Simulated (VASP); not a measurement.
CrAgS2 (space group R3m): computed properties

Level of theory: PBEsol GGA, VASP's PBE PAW potentials (set 64) (plane waves; VASP 6.6.1).

```
Item                                                                                                                    Value
---------------------------------------------  ------------------------------------------------------------------------------
space group                                                                                                         R3m (160)
cell                                           a = 3.4710 Å, b = 3.4710 Å, c = 19.9713 Å, α = 90.00°, β = 90.00°, γ = 120.00°
volume per atom                                                                                                 17.36 Å³/atom
band gap (over mesh and band path)                                                                                    0.49 eV
smallest direct gap (over mesh and band path)                                                                         0.81 eV
cell moment                                                                                                           3.00 μB
band-edge character                                                                               indirect, Γ-S0 at 0.55 to F
density                                                                                                            5.35 g/cm³
```

```xyz
4
Lattice="1.7355 1.0020 6.6571 -1.7355 1.0020 6.6571 0.0000 -2.0040 6.6571" Properties=species:S:1:pos:R:3 pbc="T T T"
Cr     0.0000     0.0000     0.0197
Ag     0.0000     0.0000     3.0665
S      0.0000     0.0000    14.6619
S      0.0000     0.0000     5.4465
```

The run is ferromagnetic: the cell holds one Cr atom, so antiferromagnetic orders, such as the one AgCrS2 takes at low temperature, weren't tried. The moment and gaps belong to the ferromagnetic state.

The structure comes from a computed database's CrAgS2 entry (R3m); how it stands against other phases isn't given here. It was relaxed first, which changed the volume by -5 %. Symmetry was kept, so distortions that lower it aren't found.
